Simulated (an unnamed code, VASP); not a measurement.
## Cross-check of PtSe2 between VASP and the unnamed code

One calculation is typed for both programs; each brings its own data sets. How far apart do they land? The cell is generated by rule, not measured, and may not be a known phase. The cell is taken from a series of runs on this material, whose earlier steps may have relaxed, scaled, displaced or heated it; both programs get it as it stands.

Program: the unnamed code. Level of theory: plane waves, with VASP 6.6.1 beside it; PBEsol. Results are calculated unless marked as measured.

The structure was built from a prototype and need not be the compound's stable phase.

## (1) Set-up

Symmetry: Fm-3m, No. 225, cubic system. The conventional cell has a = 6.198 Å, b = 6.198 Å, c = 6.198 Å, α = 90.00°, β = 90.00°, γ = 90.00°. Nearest to Pt lie 8 Se at 2.68 Å. Nearest to Se lie 4 Pt at 2.68 Å. Farther neighbours and most contacts between anions are not listed.

Coordinates:

```cif
data_structure
_symmetry_space_group_name_H-M 'Fm-3m'
_symmetry_Int_Tables_number 225
_cell_length_a 6.1983
_cell_length_b 6.1983
_cell_length_c 6.1983
_cell_angle_alpha 90.000
_cell_angle_beta 90.000
_cell_angle_gamma 90.000
_cell_volume 238.14
loop_
_atom_site_label
_atom_site_type_symbol
_atom_site_symmetry_multiplicity
_atom_site_Wyckoff_symbol
_atom_site_fract_x
_atom_site_fract_y
_atom_site_fract_z
_atom_site_occupancy
Pt1 Pt 4 a 0.00000 0.00000 0.00000 1
Se1 Se 8 c 0.25000 0.75000 0.75000 1
```

## (2) the unnamed code: zone-centre phonons, PBEsol

The unnamed code runs on its default PAW (the set named soft_2) files.

Second derivatives magnify differences that forces hide, and they need a tight electronic threshold.

Contents of input.yaml:

```yaml
crystal:
  lattice:
    - [0.0, 3.0991644051, 3.0991644051]
    - [3.0991644051, 0.0, 3.0991644051]
    - [3.0991644051, 3.0991644051, 0.0]
  atoms:
    - { symbol: Pt, position: [0.0, 0.0, 0.0] }
    - { symbol: Se, position: [0.25, 0.25, 0.25] }
    - { symbol: Se, position: [0.75, 0.75, 0.75] }
kpoints:
  mp_grid: { grid: [12, 12, 12] }
hamiltonian:
  xc: pbesol
scf:
  occupations: { method: methfessel_paxton, width: 0.2 }
output:
  eigenvalues: true
phonons:
  method: dfpt
```

Command:

```
> dft run input.yaml --threads 4 --pin off --max-ram 7168MiB --backend cpu --events-out ev --progress --plain --runs-dir out
```

Numbers of over 12 decimals in the logs are rounded to 6 here.

Log:

```text
zone centre: on kpoints.mp_grid the ground state, and the responses unless they are solved on pairs of k-points, stand on 163 of the mesh's 1728 k-points, reduced under 8 symmetry operations, with k and −k counted as one. Each operation leaves every solved displacement unchanged or reverses it
Engine: dft, aarch64-unknown-linux-gnu
Pseudopotentials: kind: paw
Pseudopotential: Pt, paw, valence charge 18, recommended cutoff 420 eV (normal), Pt.paw
Pseudopotential: Se, paw, valence charge 16, recommended cutoff 420 eV (normal), Se.paw
Functional definition: PBEsol
  exchange = pbesol_x
  correlation = pbesol_c
Crystal: 3 atoms, lattice volume = 59.534 Å³
Basis set: ecut = 420 eV, 1211 PW (Γ), exchange–correlation on 60×60×60 points (8 copies of the dense FFT grid, shifted against one another)
Bands: 30, of which v1, the nominal top of the filled ones, is band 25 counted from 1 (24 counted from 0)
Symmetry: 48 space group operations
k-points: 163 of 1728 (irreducible under 8 space group operations, time reversal used)
Non-local potential: Pt, projectors of the file, l = 0: 3, l = 1: 2, l = 2: 2, l = 3: 1
Non-local potential: Se, projectors of the file, l = 0: 2, l = 1: 2, l = 2: 3, l = 3: 1
PAW form: soft (Blöchl's): semilocal exchange-correlation on the pseudo side does not see the compensation charge
PAW frozen core: Pt, regenerated for the run's functional, and the local potential with it (the file was generated under x = pbe(κ = 0.804, μ = 0.219515), c = pbe(β = 0.066725))
PAW frozen core: Se, regenerated for the run's functional, and the local potential with it (the file was generated under x = pbe(κ = 0.804, μ = 0.219515), c = pbe(β = 0.066725))
PAW one-centre angular grid: Pt, 590 points (default); XC on 64 Gauss nodes
PAW one-centre angular grid: Se, 590 points (default); XC on 64 Gauss nodes
Initial density: superposition of atomic densities (neutral atoms: chi_scale 0, normalization atom), corrected by the library's trained network
Initial wavefunctions: pseudopotential atomic-orbital guess
Functional: x = pbesol(κ = 0.804, μ = 0.123457), c = pbesol(β = 0.046)
SCF iter   1: F=—  HF=-23232.072242 eV  |F-HF|=—  |Δ(HF+E_count)|=         —  Δρ=7.35e-3  dr2=3.05e-2  ethr=1.77e-3  ⟨swp⟩=5.0  Hψ=18053  notcnv=0
preconditioner: auto → LDOS  [metal: Δε(μ)=0.008 eV  Ē_g=9.479 eV  σ=0.200 eV  W_gap=0.03  n_scr=14 (ndim 8)  ℏωp=22.6 eV  f_vac=0.066  D(μ)=4.13/eV (n_scr^D=58)  β→1.0]
SCF iter   2: F=—  HF=-23232.066021 eV  |F-HF|=—  |Δ(HF+E_count)|=   6.22e-3  S|Δr|=    0.00e0  Δρ=2.29e-3  dr2=3.97e-3  ethr=6.09e-5  ⟨swp⟩=2.6  Hψ=10347  notcnv=0  defer=6
SCF iter   3: F=—  HF=-23232.064911 eV  |F-HF|=—  |Δ(HF+E_count)|=   1.11e-3  S|Δr|=    0.00e0  Δρ=1.14e-3  dr2=1.16e-3  ethr=7.93e-6  ⟨swp⟩=2.0  Hψ=8826  notcnv=0  defer=6
SCF iter   4: F=—  HF=-23232.064592 eV  |F-HF|=—  |Δ(HF+E_count)|=   3.19e-4  S|Δr|=    0.00e0  Δρ=8.22e-4  dr2=5.09e-4  ethr=2.32e-6  ⟨swp⟩=2.0  Hψ=7046  notcnv=0  defer=6
SCF iter   5: F=—  HF=-23232.064506 eV  |F-HF|=—  |Δ(HF+E_count)|=   8.63e-5  S|Δr|=    0.00e0  Δρ=2.40e-4  dr2=5.10e-5  ethr=1.02e-6  ⟨swp⟩=2.1  Hψ=5808  notcnv=0  defer=6
SCF iter   6: F=—  HF=-23232.064497 eV  |F-HF|=—  |Δ(HF+E_count)|=   8.95e-6  S|Δr|=    0.00e0  Δρ=7.34e-5  dr2=4.85e-6  ethr=1.02e-7  ⟨swp⟩=1.3  Hψ=4966  notcnv=0  defer=6
SCF iter   7: F=—  HF=-23232.064497 eV  |F-HF|=—  |Δ(HF+E_count)|=   7.04e-7  S|Δr|=    0.00e0  Δρ=9.43e-6  dr2=7.36e-8  ethr=9.70e-9  ⟨swp⟩=2.2  Hψ=5796  notcnv=0  defer=6
SCF iter   8: F=—  HF=-23232.064497 eV  |F-HF|=—  |Δ(HF+E_count)|=   1.41e-8  S|Δr|=    0.00e0  Δρ=6.30e-7  dr2=1.65e-10  ethr=1.47e-10  ⟨swp⟩=2.0  Hψ=6293  notcnv=0  defer=6
SCF iter   9: F=-23232.064497 eV  HF=-23232.064497 eV  |F-HF|=3.64e-12  |Δ(HF+E_count)|=  1.20e-10  S|Δr|=    0.00e0  Δρ=6.43e-8  dr2=1.05e-12  ethr=1.00e-12  ⟨swp⟩=4.1  Hψ=25444  notcnv=0
SCF 1 converged in 9 iterations: F = -23232.064497 eV  dr2 = 1.05e-12
  greatest PAW one-centre occupation: 1.000 electrons in one spin orbital (limit 2), on the Se atom at site 2 (counted from 0), in its partial waves of l = 2
DFPT response loops at Γ: preconditioner auto → Kerker (q_TF=auto, 2.650 Å⁻¹) (partly filled bands, converged f_vac=0.059); β = 1.00, the filter's whole step (`scf.mixing.beta` (0.50) is not read by the response loops under this deck's `scf.mixing.preconditioner`; to damp them name `kerker` or `kerker_dos`, under which they read `scf.mixing.beta`, and type it under 1.00, their step now; both keys bind the ground state too); Broyden in place of MSR1
SCF converged after 9 iterations
Stability not checked: this state was not tested for a lower state beside it, because cold or Methfessel-Paxton smearing, or corrected tetrahedra, fill the levels in a way that the test cannot read (fill_not_monotonic; see scf.lower_state_search)
Free energy (F): -23232.064497 eV
Harris-Foulkes:  -23232.064497 eV  (|F-HF|=3.64e-12)
Internal energy: -23232.063633 eV  (E = F + TS)
E sigma→0 (E₀):  -23232.064281 eV
Entropy (-TS):   -0.000864 eV (-0.288 meV/atom)
Fermi energy:    14.190499 eV
--- Per-component energies (eV) ---
  E_band       = -938.015482
  E_kinetic    = 872.401798
  E_local      = -6394.565795  (includes V_loc(G=0)·N_el)
  E_nonlocal   = -978.062024
  E_hartree    = 2959.503881
  E_xc         = -466.262175
  E_vxc        = -497.560766  (∫ρ·V_xc dr)
  E_paw        = -13053.939391  (= ΣΔE_a)
  E_vpaw       = 140.764482  (= ΣTr[D̂ρ^β])
  E_aug_tail   = -0.000952  (compensation charges beyond the density's cutoff)
  E_ewald      = -6173.442858
  E_core_change = 2.303882  (= ΣΔE_core)
  E_smearing   = -0.000864  (= −TS)
  E_closure    = 0.000000  (closes the sum)
  Σ components = -23232.064497   (vs F -23232.064497, Δ=0.00e0)
--- Band table (eV; the first three rows and the last of 163) ---
  k-point 0: bands = [... 21 lower, 12.7761, 12.7761, 12.7761, 14.2499, 14.2499, 14.2499, 15.8637, 17.1904, ... 1 higher]
  k-point 1: bands = [... 21 lower, 12.1689, 12.6738, 12.6738, 14.0485, 14.2093, 14.2093, 16.2172, 17.4229, ... 1 higher]
  k-point 2: bands = [... 21 lower, 11.0403, 12.3445, 12.3445, 13.5245, 14.1812, 14.1812, 16.7210, 18.0306, ... 1 higher]
  k-point 162: bands = [... 21 lower, 10.3243, 11.0172, 12.5744, 12.5744, 14.2687, 16.0032, 16.9062, 18.9598, ... 1 higher]
--- Phonons (Γ-DFPT): 2 representative perturbations + reference, on 163 of 1728 k-points (Σ response iterations 6) ---
  k mesh reduced under 8 symmetry operations, with k and −k counted as one. Each operation leaves every solved displacement unchanged or reverses it
  ASR residual: 1.387e-4 → 0.000e0 eV/Å²; symmetrization residual: 7.853e-6 eV/Å²
  ASR residual per site (eV/Å²): 1.39e-4 1.25e-5 1.25e-5
  Γ frequencies (cm⁻¹): -80.14 -80.14 -80.14 0.00 0.00 0.00 28.47 28.47 28.47
  non-analytic LO–TO correction: not included (Born effective charges unavailable; polar crystals: no LO–TO splitting at Γ)
```

Run time: 26 s. Hardware: 4 threads of Arm Neoverse V1, shared host; peak memory 1.2 GiB.

Reading the cycles: dr2 is the Hartree energy of the density residual (eV), the measure of convergence; HF is the Harris–Foulkes estimate of the energy, which meets the free energy F at convergence.

[end of part 1 of 2]

[Lines on the potential files, build, host, timing and source positions are cut from VASP's logs without a mark.]

[Logs are printed without paths, hosts, clocks, repeated set-up lines and the standing remarks that a program may print on its own settings, such as how far it seeks lower states.]

[Hosts, paths, dates, database ids (printed as entryN), source tags and the programs' standing remarks are cut or masked in the printed files.]

[VASP runs that did not converge can be left out without a line of their own.]
